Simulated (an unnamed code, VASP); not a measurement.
# HfO2 in two plane-wave programs

Wanted: the spread between two codes on one cell, functional and k mesh. Of the first pair: The structure shown is the start of the unnamed-code relaxation below; VASP solves that cell, so the two are compared at the walk's first step.

Main program and level: unnamed code; plane waves, with VASP 6.6.1 beside it; PBE.

## Step 1: The structure

The cell holds 3 atoms: 1 Hf and 2 O. Cell: a = 3.369 Å, b = 3.369 Å, c = 32.700 Å, α = 90.0°, β = 90.0°, γ = 120.0°. Vacuum lies along c.

## Step 2: unnamed code: relaxation, PBE

The unnamed code runs on its PAW soft_1 files.

The two programs are compared at the cell with which this relaxation starts, whose forces are those of its first step.

The input, input.yaml:

```yaml
crystal:
  lattice:
    - [3.36911756, 0.0, 0.0]
    - [-1.68455878, 2.9177413953, 0.0]
    - [0.0, 0.0, 32.7]
  atoms:
    - { symbol: Hf, position: [0.0, 0.0, 0.5] }
    - { symbol: O, position: [0.3333333333, 0.6666666667, 0.5418654613] }
    - { symbol: O, position: [0.6666666667, 0.3333333333, 0.4581345387] }
  periodic: [true, true, false]
kpoints:
  mp_grid: { grid: [9, 9, 1] }
hamiltonian:
  xc: pbe
  pseudopotentials: { kind: paw, paw: { folder: soft_1 } }
scf:
  occupations: { method: fermi_dirac, width: 0.02 }
relax:
  f_tol: 0.01
  max_steps: 100
  cell: {}
output:
  write_density: true
  write_potential: true
  elf: true
  volumetric_format: npy
```

Started as:

```sh
$ dft run input.yaml --threads 4 --pin off --max-ram 17510MiB --backend cpu --events-out ev --progress --plain --runs-dir out
```

Numbers of over 12 decimals in the logs are rounded to 6 here.

Output:

```text
Engine: dft, aarch64-unknown-linux-gnu
Pseudopotentials: kind: paw
Pseudopotential: Hf, paw, valence charge 26, recommended cutoff 420 eV (normal), soft_1/Hf.paw
Pseudopotential: O, paw, valence charge 6, recommended cutoff 420 eV (normal), soft_1/O.paw
Functional definition: PBE
  parameter kappa = 0.804
  parameter beta = 0.066725
  exchange = pbe_x(kappa = kappa, mu = beta*pi^2/3)
  correlation = pbe_c(beta = beta)
Crystal: 3 atoms, lattice volume = 321.448 Å³
Basis set: ecut = 420 eV, 6325 PW (Γ), exchange–correlation on 48×48×450 points (8 copies of the dense FFT grid, shifted against one another)
Bands: 23, of which v1, the nominal top of the filled ones, is band 19 counted from 1 (18 counted from 0)
Symmetry: 12 space group operations
Space group: P-3m1 (ITA 164), of the structure as read, at distance tolerance 6.9e-5 Å
k-points: 12 of 81
Non-local potential: Hf, projectors of the file, l = 0: 3, l = 1: 2, l = 2: 2, l = 3: 3
Non-local potential: O, projectors of the file, l = 0: 2, l = 1: 2, l = 2: 1
PAW form: soft (Blöchl's): semilocal exchange-correlation on the pseudo side does not see the compensation charge
PAW one-centre angular grid: Hf, 590 points (default); XC on 64 Gauss nodes
PAW one-centre angular grid: O, 110 points (default); XC on 64 Gauss nodes
Initial density: superposition of atomic densities (neutral atoms: chi_scale 0, normalization atom)
Initial wavefunctions: pseudopotential atomic-orbital guess
Functional: x = pbe(κ = 0.804, μ = 0.219515), c = pbe(β = 0.066725)
SCF iter   1: F=—  HF=-16863.357419 eV  |F-HF|=—  |Δ(HF+E_count)|=         —  Δρ=6.44e-2  dr2=1.91e1  ethr=3.10e-3  ⟨swp⟩=9.7  Hψ=1628  notcnv=0
preconditioner: auto → Resta (q_TF=auto, 1.911 Å⁻¹)  ε∞=1.6  [insulator: Δε(μ)=5.589 eV  Ē_g=16.588 eV  σ=0.020 eV  W_gap=1.00  n_scr=18 (ndim 8)  ℏωp=12.4 eV  f_vac=0.820  D(μ)=0.00/eV (n_scr^D=0)  ε∞_Penn≈1.6  vacuum switching on, ρ_ref=2.0e-2 e/Å³]
SCF iter   2: F=—  HF=-16862.948241 eV  |F-HF|=—  |Δ(HF+E_count)|=   4.09e-1  Δρ=8.52e-2  dr2=2.62e1  ethr=3.10e-3  ⟨swp⟩=5.2  Hψ=953  notcnv=0
SCF iter   3: F=—  HF=-16859.211638 eV  |F-HF|=—  |Δ(HF+E_count)|=    3.74e0  Δρ=1.45e-2  dr2=4.03e-1  ethr=3.10e-3  ⟨swp⟩=5.0  Hψ=883  notcnv=0
SCF iter   4: F=—  HF=-16859.118605 eV  |F-HF|=—  |Δ(HF+E_count)|=   9.30e-2  Δρ=3.27e-3  dr2=2.56e-2  ethr=1.06e-3  ⟨swp⟩=3.3  Hψ=650  notcnv=0
SCF iter   5: F=—  HF=-16859.140059 eV  |F-HF|=—  |Δ(HF+E_count)|=   2.15e-2  Δρ=3.58e-3  dr2=8.77e-2  ethr=6.72e-5  ⟨swp⟩=4.3  Hψ=742  notcnv=0
SCF iter   6: F=—  HF=-16859.122416 eV  |F-HF|=—  |Δ(HF+E_count)|=   1.76e-2  Δρ=6.37e-4  dr2=2.00e-3  ethr=6.72e-5  ⟨swp⟩=3.8  Hψ=647  notcnv=0
SCF iter   7: F=—  HF=-16859.122090 eV  |F-HF|=—  |Δ(HF+E_count)|=   3.26e-4  Δρ=3.50e-4  dr2=7.11e-4  ethr=5.27e-6  ⟨swp⟩=3.1  Hψ=569  notcnv=0
SCF iter   8: F=—  HF=-16859.122406 eV  |F-HF|=—  |Δ(HF+E_count)|=   3.16e-4  Δρ=5.57e-4  dr2=2.17e-3  ethr=1.87e-6  ⟨swp⟩=2.8  Hψ=422  notcnv=0  recentre
SCF iter   9: F=—  HF=-16859.121948 eV  |F-HF|=—  |Δ(HF+E_count)|=   4.58e-4  Δρ=1.73e-5  dr2=9.23e-7  ethr=1.87e-6  ⟨swp⟩=3.2  Hψ=545  notcnv=0
SCF iter  10: F=—  HF=-16859.121811 eV  |F-HF|=—  |Δ(HF+E_count)|=   1.37e-4  Δρ=7.19e-6  dr2=3.10e-7  ethr=2.43e-9  ⟨swp⟩=4.3  Hψ=806  notcnv=0
SCF iter  11: F=-16859.121811 eV  HF=-16859.121811 eV  |F-HF|=1.53e-9  |Δ(HF+E_count)|=   7.26e-8  Δρ=1.09e-6  dr2=3.06e-9  ethr=2.63e-10  ⟨swp⟩=12.0  Hψ=2858  notcnv=0
SCF 1 converged in 11 iterations: F = -16859.121811 eV  dr2 = 3.06e-9
  greatest PAW one-centre occupation: 0.999 electrons in one spin orbital (limit 2), on the Hf atom at site 0 (counted from 0), in its partial waves of l = 0
relax step   1: F+E_penalty+E_count = -16859.12181058 eV  Δ(F+E_penalty+E_count) = +0.000e0 eV  max|allowed force component| = 5.099e0 eV/Å  Δτ_max = 0.0000 Å  P = -12.794 N/m  Ω = 321.448 Å³  fix = [c, alpha, beta]  reactions: c -0.000 N/m  (11 SCF iters, dr2 threshold 1.00e-7 eV, accepted)
[...]
relax step   8: F+E_penalty+E_count = -16861.84223756 eV  Δ(F+E_penalty+E_count) = -1.275e-4 eV  max|allowed force component| = 7.380e-5 eV/Å  Δτ_max = 0.0007 Å  P = -0.001 N/m  Ω = 299.572 Å³  energy of the carried Pulay correction = +1.046e-4 eV  fix = [c, alpha, beta]  reactions: c -0.000 N/m  (5 SCF iters, dr2 threshold 1.23e-8 eV, accepted)
[...]
relax step   9: F+E_penalty+E_count = -16861.84212548 eV  Δ(F+E_penalty+E_count) = +1.121e-4 eV  max|allowed force component| = 8.025e-5 eV/Å  Δτ_max = 0.0000 Å  P = -0.003 N/m  Ω = 299.572 Å³  fix = [c, alpha, beta]  reactions: c -0.000 N/m  stress off target by 3.17e-3 N/m on what of the cell is left free  SCF on the basis re-selected at this cell (its energy is not comparable with the rows above)  (5 SCF iters)
basis re-selected at this cell: Δ(F+E_penalty+E_count) = +1.121e-4 eV, ΔP = -0.002 N/m vs the last step (what re-selecting the basis moved, of the pressure what is left beyond the Pulay correction that the steps carried, after the strain that the cell walked since its last selection, with what the two solves' SCF thresholds leave and, on support functions, any second-order correction that the steps lacked; it is no m [...]
WARN: The output density's exchange-correlation potential varies sharply where the density is thin. Do not read a vacuum level from v_tot or v_xc, or from such a field of the output density. On a cell that repeats whose density bears no net charge and no dipole along the vacuum's axis use v_es (v_loc + v_h of the components); under efield.dipole_correction with no amplitude use v_es + v_field, which holds any externa [...]
SCF converged after 5 iterations
Free energy (F): -16861.842125 eV
Harris-Foulkes:  -16861.842125 eV  (|F-HF|=2.55e-11)
Internal energy: -16861.842125 eV  (E = F + TS)
E sigma→0 (E₀):  -16861.842125 eV
Fermi energy:    -5.412186 eV
--- Per-component energies (eV) ---
  E_band       = -817.363305
  E_kinetic    = 740.508024
  E_local      = -112000.629136  (includes V_loc(G=0)·N_el)
  E_nonlocal   = 168.780978
  E_hartree    = 55430.322220
  E_xc         = -408.875697
  E_vxc        = -436.345966  (∫ρ·V_xc dr)
  E_paw        = -8025.439976  (= ΣΔE_a)
  E_vpaw       = -150.323312  (= ΣTr[D̂ρ^β])
  E_aug_tail   = 0.001517  (compensation charges beyond the density's cutoff)
  E_ewald      = 47233.489944
  E_smearing   = -0.000000  (= −TS)
  E_closure    = 0.000000  (closes the sum)
  Σ components = -16861.842125   (vs F -16861.842125, Δ=0.00e0)
--- Forces (eV/Å), atoms counted from 1 ---
  atom   1  Hf     0.00000000     0.00000000     0.00000000
  atom   2  O      0.00000000    -0.00000000    -0.00008025
  atom   3  O      0.00000000     0.00000000     0.00008025
  max |Σ_I F_I| component: 2.10e-30 eV/Å
--- 2D stress c σ (N/m, compression-positive) ---
       -0.003175       0.000000      -0.000000
        0.000000      -0.003175      -0.000000
       -0.000000      -0.000000      -0.000000
  P = ½ c Tr σ = -0.0032 N/m
--- Band table (eV; the first three rows and the last of 12) ---
  k-point 0: bands = [... 15 lower, -11.0431, -8.4261, -8.0521, -8.0521, -2.7115, -2.7115, -2.3714, -0.5504]
  k-point 1: bands = [... 15 lower, -10.9049, -8.5698, -8.2329, -8.2249, -2.7353, -2.4301, -2.0136, -0.4357]
  k-point 2: bands = [... 15 lower, -10.6337, -9.3586, -8.5704, -7.9541, -2.8192, -1.7906, -1.5549, -0.1941]
  k-point 11: bands = [... 15 lower, -10.6836, -8.9207, -8.9207, -8.4976, -2.7942, -1.4562, -1.4562, 2.1195]
--- Relaxed structure (7 steps of the walk, 7 accepted, 2 SCFs on fresh bases) ---
  F+E_penalty+E_count = -16861.84212548 eV   max|allowed force component| = 8.025e-5 eV/Å   (the final SCF, on the basis selected at the relaxed cell)
  cell:  # Å, volume = 299.5716 Å³
    - [3.252454, 0, 0]
    - [-1.626227, 2.816708, 0]
    - [0, 0, 32.7]
  atoms:
    - { symbol: Hf, position: [0, 0, 0.5] }
    - { symbol: O, position: [0.333333, 0.666667, 0.529664] }
    - { symbol: O, position: [0.666667, 0.333333, 0.470336] }
```

Wall time 15 s (4 threads of Arm Neoverse V2, shared host); peak memory 0.61 GiB.

In the SCF lines HF is the Harris–Foulkes energy and dr2 the Hartree energy of the density residual, in eV; the loop may stop once dr2 is under the threshold and the program's other checks hold. Hψ counts applications of the Hamiltonian.

## Step 3: VASP: single point, PBE, start cell, pair 1

The same cell, functional, mesh and smearing now go to VASP, with its own data sets.

Lines of VASP's logs that name or quote its potential files are left out.

The input, INCAR:

```
SYSTEM = HfO2
PREC = Accurate
ENCUT = 520
EDIFF = 1E-06
NELM = 120
ISMEAR = -1
SIGMA = 0.02
LREAL = .FALSE.
ALGO = Normal
GGA = PE
NBANDS = 17
LASPH = .TRUE.
LORBIT = 11
LWAVE = .FALSE.
LCHARG = .FALSE.
ISIF = 2
LDIPOL = .TRUE.
IDIPOL = 3
DIPOL = 0.5 0.5 0.5
LVHAR = .TRUE.
GGA_COMPAT = .FALSE.
EFERMI = MIDGAP
NELMDL = -8
```

The input, POSCAR:

```
HfO2
1.0
    3.3691180000      0.0000000000      0.0000000000
   -1.6845590000      2.9177410000      0.0000000000
    0.0000000000      0.0000000000     32.7000000000
Hf O
1 2
Direct
    0.0000000000      0.0000000000      0.5000000000
    0.3333333905      0.6666667809      0.5418654740
    0.6666666095      0.3333332191      0.4581345260
```

The input, KPOINTS:

```
Automatic mesh
0
Gamma
9 9 1
0 0 0
```

The projector-augmented-wave data sets are Hf_pv and O (PBE family, release 64).

Started as:

```sh
$ mpirun -np 1 vasp_std
```

Output:

```text
[banner, memory and clock lines left out]
running    1 mpi-ranks, on    1 nodes
 distrk:  each k-point on    1 cores,    1 groups
 distr:  one band on    1 cores,    1 groups

 POSCAR found type information on POSCAR HfO
 POSCAR found :  2 types and       3 ions
 LDA part: xc-table for (Slater+PW92), standard interpolation
 POSCAR, INCAR and KPOINTS ok, starting setup
 FFT: planning ... GRIDC
 FFT: planning ... GRID_SOFT
 FFT: planning ... GRID
 WAVECAR not read
 entering main loop
       N       E                     dE             d eps       ncg     rms          rms(c)
DAV:   1     0.138017950073E+03    0.13802E+03   -0.93862E+03   520   0.908E+02
DAV:   2    -0.834177431018E+01   -0.14636E+03   -0.14111E+03   623   0.193E+02
DAV:   3    -0.323773963280E+02   -0.24036E+02   -0.23927E+02   473   0.819E+01
DAV:   4    -0.329702311637E+02   -0.59283E+00   -0.59059E+00   630   0.136E+01
DAV:   5    -0.329757594977E+02   -0.55283E-02   -0.55152E-02   552   0.120E+00
DAV:   6    -0.329758963039E+02   -0.13681E-03   -0.13655E-03   573   0.167E-01
DAV:   7    -0.329759016611E+02   -0.53571E-05   -0.53541E-05   558   0.285E-02
DAV:   8    -0.329759019124E+02   -0.25134E-06   -0.25121E-06   543   0.575E-03    0.287E+01
DAV:   9    -0.278773212391E+02    0.50986E+01   -0.37766E+01   491   0.334E+01    0.376E+01
DAV:  10    -0.279862504022E+02   -0.10893E+00   -0.15299E+00   509   0.681E+00    0.419E+01
DAV:  11    -0.272079623263E+02    0.77829E+00   -0.13546E+00   453   0.657E+00    0.418E+01
DAV:  12    -0.276370411182E+02   -0.42908E+00   -0.13399E+00   514   0.728E+00    0.529E+01
DAV:  13    -0.272527616460E+02    0.38428E+00   -0.53356E-01   520   0.376E+00    0.547E+01
DAV:  14    -0.274847504984E+02   -0.23199E+00   -0.15980E-01   557   0.215E+00    0.634E+01
[...]
DAV:  25    -0.269554906315E+02   -0.38690E-04   -0.26175E-06   514   0.905E-03    0.137E-02
DAV:  26    -0.269555239299E+02   -0.33298E-04   -0.23064E-06   461   0.901E-03    0.234E-02
DAV:  27    -0.269555598643E+02   -0.35934E-04   -0.13665E-06   412   0.641E-03    0.157E-02
DAV:  28    -0.269555689021E+02   -0.90378E-05   -0.50942E-07   421   0.343E-03    0.260E-03
DAV:  29    -0.269555757778E+02   -0.68758E-05   -0.61361E-08   327   0.131E-03    0.537E-03
DAV:  30    -0.269555821935E+02   -0.64157E-05   -0.14430E-07   367   0.125E-03    0.541E-04
DAV:  31    -0.269555832997E+02   -0.11062E-05   -0.17677E-08   325   0.662E-04    0.929E-04
DAV:  32    -0.269555839540E+02   -0.65427E-06   -0.70311E-09   286   0.352E-04
   1 F= -.26955584E+02 E0= -.26955584E+02  d E =0.000000E+00
```

[end of part 1 of 2]

[Lines on the potential files, build, host, timing and source positions are cut from VASP's logs without a mark.]

[Logs are printed without paths, hosts, clocks, repeated set-up lines and the standing remarks that a program may print on its own settings, such as how far it seeks lower states.]

[Hosts, paths, dates, database ids (printed as entryN), source tags and the programs' standing remarks are cut or masked in the printed files.]

[VASP runs that did not converge can be left out without a line of their own.]
